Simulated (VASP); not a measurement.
Here is the system:

```
Se
1.0
    3.18477    -5.51618     0.00000
    3.18477     5.51618     0.00000
    0.00000     0.00000     4.88892
Se
3
Direct
  0.00000   0.15074   0.66667
  0.84926   0.84926   0.00000
  0.15074   0.00000   0.33333
```

Level of theory: RPBE GGA, VASP's PBE PAW potentials (set 64) (plane waves; VASP 6.6.1). Run with 520 eV cut-off, 4×4×5 Γ-centred mesh, Gaussian smearing of 0.050 eV, potentials Se.

Without a dispersion term in the relaxation, distances and binding between the weakly bound layers, chains or molecules are unreliable, and so is what depends on them.

Task: The ions and cell shape at fixed volume are relaxed. Give the cell that the relaxation ends in.

Result: 
```
Se
1.0
    3.14618    -5.44934     0.00000
    3.14618     5.44934     0.00000
    0.00000     0.00000     5.00960
Se
3
Direct
  0.00000   0.15531   0.66667
  0.84469   0.84469   0.00000
  0.15531   0.00000   0.33333
```
Space group P3_121 (152), at a tolerance of 0.03 Å.

Task: How much energy does the relaxation gain?

Result: The energy (σ→0) changes by -15.9 meV/atom, in 5 ionic steps.

The compound is Se in the trig structure. This cell is one point of a volume scan, at 0.94 of a reference volume that is itself far too large: RPBE without dispersion hardly binds the chains, so they stand much further apart here than in real selenium, and this isn't selenium under compression. Symmetry was kept, so distortions that lower it aren't found.
